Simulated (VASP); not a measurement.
PbTe (rock salt) is relaxed at rising pressure, each step from the one before. Symmetry mostly holds the structure type, and other phases were not tried. The mesh follows the cell, and a change of mesh leaves a small step in the series.

Consider the following.

```
CELL_PARAMETERS angstrom
      0.00000     3.19159     3.19159
      3.19159     0.00000     3.19159
      3.19159     3.19159     0.00000
ATOMIC_POSITIONS crystal
  Te 0.50000 0.50000 0.50000
  Pb 0.00000 0.00000 0.00000
```

Calculation: LDA (Ceperley-Alder, Perdew-Zunger), VASP's LDA PAW potentials (set 64) (plane waves; VASP). Numerical set-up: 500 eV cut-off, 7×7×7 Γ-centred mesh, Gaussian smearing of 0.050 eV (at 45 GPa first-order Methfessel-Paxton smearing of 0.1 eV), potentials Te Pb_d.

| P (GPa) | V (Å³/atom) | H − H(0) (eV/atom) | space group | k-mesh |
|---|---|---|---|---|
| 0 | 32.51 | 0.000 | Fm-3m | 7×7×7 |
| 5 | 29.88 | 0.971 | Fm-3m | 7×7×7 |
| 10 | … | … | Fm-3m | 8×8×8 |
| 20 | … | … | Fm-3m | 8×8×8 |
| 30 | 23.91 | 5.089 | Fm-3m | 8×8×8 |
| 45 | 22.06 | 7.237 | Fm-3m | 11×11×11 |

Problem. Some entries are withheld; supply them.

Solution. 
- 10, V (Å³/atom): 28.08
- 10, H − H(0) (eV/atom): 1.876
- 20, V (Å³/atom): 25.59
- 20, H − H(0) (eV/atom): 3.547

Pressures at which the relaxation failed are left out.

The compound is PbTe in the rock salt structure.
